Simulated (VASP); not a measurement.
All values below come from PBE GGA, VASP's PBE PAW potentials (set 64) (plane waves; VASP).

The input files of a VASP run:

POSCAR:
```
Sb
3.8061350
  0.5684420022   0.3281901456   1.0000000000
 -0.5684420022   0.3281901456   1.0000000000
  0.0000000000  -0.6563802913   1.0000000000
Sb
2
Cart
 -0.0000000000   0.0000000000   0.8047800000
 -0.0000000000   0.0000000000   2.1952200000
```

INCAR:
```
SYSTEM  =  Sb
PREC  =  Accurate; ENCUT  =  300; LREAL  =  .FALSE.
LASPH  =  .TRUE.
EDIFF  =  1E-8; NELM  =  100; ALGO  =  Normal
LMAXMIX  =  4
ISMEAR  =  -1; SIGMA  =  0.136
GGA  =  PE
IBRION  =  8; NSW  =  1; ISIF  =  2
LWAVE  =  .FALSE.; LCHARG  =  .FALSE.
LEPSILON  =  .FALSE.
```

File KPOINTS:
```
Automatic
0
Gamma
 8 8 8
0 0 0
```

POTCAR, in this order: Sb (PBE.64 set). Program: vasp_std.

The run wrote:

### OUTCAR
```
 ion  position               nearest neighbor table
   1  0.268  0.268  0.268-   2 2.91   2 2.91   2 2.91   2 3.41   2 3.41   2 3.41
   2  0.732  0.732  0.732-   1 2.91   1 2.91   1 2.91   1 3.41   1 3.41   1 3.41
  LATTYP: Found a trigonal (rhomboedric) cell.
 ALAT       =     4.5528042510
 COS(alpha) =     0.5483388444
 Subroutine PRICEL returns:
 Original cell was already a primitive cell.
 Subroutine GETGRP returns: Found 12 space group operations
The static configuration has the point symmetry D_3d.
The dynamic configuration has the point symmetry D_3d.
 Subroutine INISYM returns: Found 12 space group operations
 Subroutine IBZKPT returns following result:
 Found     65 irreducible k-points:

 Following reciprocal coordinates:
            Coordinates               Weight
  0.000000  0.000000  0.000000      1.000000
  0.125000 -0.000000 -0.000000      6.000000
  0.250000 -0.000000 -0.000000      6.000000
  0.375000 -0.000000 -0.000000      6.000000
  0.500000 -0.000000 -0.000000      3.000000
  0.125000  0.125000 -0.000000      6.000000
  0.250000  0.125000 -0.000000     12.000000
  0.375000  0.125000 -0.000000     12.000000
...
```

OSZICAR:
```
       N       E                     dE             d eps       ncg     rms          rms(c)
DAV:   1     0.239571202408E+02    0.23957E+02   -0.27281E+03  1170   0.557E+02
DAV:   2    -0.729220033696E+01   -0.31249E+02   -0.30261E+02  1612   0.996E+01
DAV:   3    -0.826962144914E+01   -0.97742E+00   -0.96802E+00  1373   0.214E+01
DAV:   4    -0.827702543025E+01   -0.74040E-02   -0.74010E-02  1429   0.219E+00
DAV:   5    -0.827708216636E+01   -0.56736E-04   -0.56735E-04  1306   0.178E-01    0.299E+00
DAV:   6    -0.827504877253E+01    0.20334E-02   -0.28925E-03  1296   0.446E-01    0.182E+00
DAV:   7    -0.827407363647E+01    0.97514E-03   -0.70143E-03  1219   0.690E-01    0.774E-02
DAV:   8    -0.827418069256E+01   -0.10706E-03   -0.24172E-04  1289   0.116E-01    0.250E-02
DAV:   9    -0.827421391947E+01   -0.33227E-04   -0.52001E-05  1228   0.541E-02    0.732E-03
DAV:  10    -0.827421436797E+01   -0.44851E-06   -0.60069E-06  1417   0.160E-02    0.166E-03
DAV:  11    -0.827421439035E+01   -0.22375E-07   -0.52414E-07  1246   0.555E-03    0.109E-03
DAV:  12    -0.827421465458E+01   -0.26423E-06   -0.67791E-08  1290   0.176E-03    0.216E-04
DAV:  13    -0.827421468988E+01   -0.35302E-07   -0.98481E-09   837   0.735E-04    0.950E-05
DAV:  14    -0.827421468044E+01    0.94447E-08   -0.94685E-10   600   0.254E-04
   1 F= -.82742147E+01 E0= -.82636224E+01  d E =-.211845E-01
 Linear response reoptimize wavefunctions
DAV:   1    -0.827421467862E+01    0.18122E-08   -0.80540E-11   687   0.843E-05
DAV:   2    -0.827421467864E+01   -0.20577E-10   -0.10687E-11   600   0.311E-05
 Linear response DOF=           2
 Linear response progress:
  Degree of freedom:   1/  2
       N       E                     dE             d eps       ncg     rms          rms(c)
RMM:   1    -0.248168911136E-01   -0.24817E-01    0.26837E-02  9009   0.139E+00
RMM:   2    -0.245579787743E-01    0.25891E-03   -0.16458E-03  7269   0.286E-01    0.465E-02
RMM:   3    -0.245585486970E-01   -0.56992E-06   -0.27809E-05  7409   0.471E-02    0.280E-02
RMM:   4    -0.246025989512E-01   -0.44050E-04   -0.84219E-06  7370   0.279E-02    0.239E-03
RMM:   5    -0.246135383291E-01   -0.10939E-04   -0.23793E-07  7670   0.461E-03    0.104E-03
RMM:   6    -0.246165878804E-01   -0.30496E-05   -0.12337E-07  7527   0.140E-03    0.345E-04
RMM:   7    -0.246160776971E-01    0.51018E-06    0.28027E-07  7765   0.454E-04    0.712E-05
RMM:   8    -0.246159379596E-01    0.13974E-06   -0.14118E-08  7834   0.111E-04    0.158E-05
RMM:   9    -0.246159305850E-01    0.73745E-08    0.31452E-08  7827   0.388E-05    0.184E-06
 Linear response progress:
  Degree of freedom:   2/  2
       N       E                     dE             d eps       ncg     rms          rms(c)
RMM:   1    -0.258526401064E-01   -0.25853E-01    0.23392E-02  2137   0.140E+00
RMM:   2    -0.251152356261E-01    0.73740E-03   -0.15740E-03  1823   0.286E-01    0.490E-02
RMM:   3    -0.249853866219E-01    0.12985E-03   -0.54149E-05  1860   0.530E-02    0.300E-02
RMM:   4    -0.248826548216E-01    0.10273E-03   -0.38699E-05  1821   0.363E-02    0.842E-03
RMM:   5    -0.248919973068E-01   -0.93425E-05   -0.86566E-07  1883   0.766E-03    0.323E-03
RMM:   6    -0.248956901952E-01   -0.36929E-05   -0.50425E-08  1870   0.176E-03    0.687E-04
RMM:   7    -0.248950852540E-01    0.60494E-06   -0.97026E-09  1907   0.435E-04    0.275E-04
RMM:   8    -0.248951483735E-01   -0.63119E-07   -0.51839E-09  1899   0.180E-04    0.637E-05
RMM:   9    -0.248951387448E-01    0.96288E-08   -0.97706E-10  1950   0.376E-05    0.178E-05
 Linear response finished
```

**OUTCAR**
```
------------------------ aborting loop because EDIFF is reached ----------------------------------------

   1 f  =    4.659939 THz    29.279260 2PiTHz  155.438833 cm-1    19.271950 meV
             X         Y         Z           dx          dy          dz
      0.000000  0.000000  3.063101     0.000000   -0.000000   -0.707107
      0.000000  0.000000  8.355304    -0.000000    0.000000    0.707107

   2 f  =    3.570829 THz    22.436180 2PiTHz  119.110033 cm-1    14.767755 meV
             X         Y         Z           dx          dy          dz
      0.000000  0.000000  3.063101     0.000000   -0.707107    0.000000
      0.000000  0.000000  8.355304    -0.000000    0.707107    0.000000

   3 f  =    3.570829 THz    22.436180 2PiTHz  119.110032 cm-1    14.767755 meV
             X         Y         Z           dx          dy          dz
      0.000000  0.000000  3.063101    -0.707107   -0.000000    0.000000
      0.000000  0.000000  8.355304     0.707107    0.000000    0.000000

   4 f  =    0.000000 THz     0.000000 2PiTHz    0.000001 cm-1     0.000000 meV
             X         Y         Z           dx          dy          dz
      0.000000  0.000000  3.063101     0.083906    0.702111    0.000000
      0.000000  0.000000  8.355304     0.083906    0.702111    0.000000

   5 f  =    0.000000 THz     0.000000 2PiTHz    0.000001 cm-1     0.000000 meV
             X         Y         Z           dx          dy          dz
      0.000000  0.000000  3.063101     0.000000   -0.000000   -0.707107
      0.000000  0.000000  8.355304    -0.000000    0.000000   -0.707107

   6 f/i=    0.000000 THz     0.000000 2PiTHz    0.000002 cm-1     0.000000 meV
             X         Y         Z           dx          dy          dz
      0.000000  0.000000  3.063101    -0.702111    0.083906    0.000000
      0.000000  0.000000  8.355304    -0.702111    0.083906    0.000000

 ELASTIC MODULI CONTR FROM IONIC RELAXATION (kBar)
 Direction    XX          YY          ZZ          XY          YZ          ZX
 --------------------------------------------------------------------------------
 XX        -199.0674    -90.9335   -164.9807      0.0000    109.6603     -0.0000
 YY         -90.9335   -199.0674   -164.9807     -0.0000   -109.6603      0.0000
 ZZ        -164.9807   -164.9807   -187.7140      0.0000      0.0000     -0.0000
 XY           0.0000     -0.0000      0.0000    -54.0670     -0.0000    107.1565
 YZ         109.6603   -109.6603      0.0000     -0.0000   -222.4165      0.0000
 ZX          -0.0000      0.0000     -0.0000    107.1565      0.0000   -212.3757
 --------------------------------------------------------------------------------
```
(Selected blocks of OUTCAR.)

The structure comes from a computed database's Sb entry; how it stands against other phases isn't given here. Neither the cell nor the atoms were relaxed at this level: a force of 0.32 eV/Å along z remains on each atom, so the frequencies are those of this fixed geometry, not of the PBE equilibrium. The run is one of a series of settings (EDIFF = 1E-8, IBRION = 8, LEPSILON = .FALSE., NSW = 1 against the base run), some of them coarse on purpose.
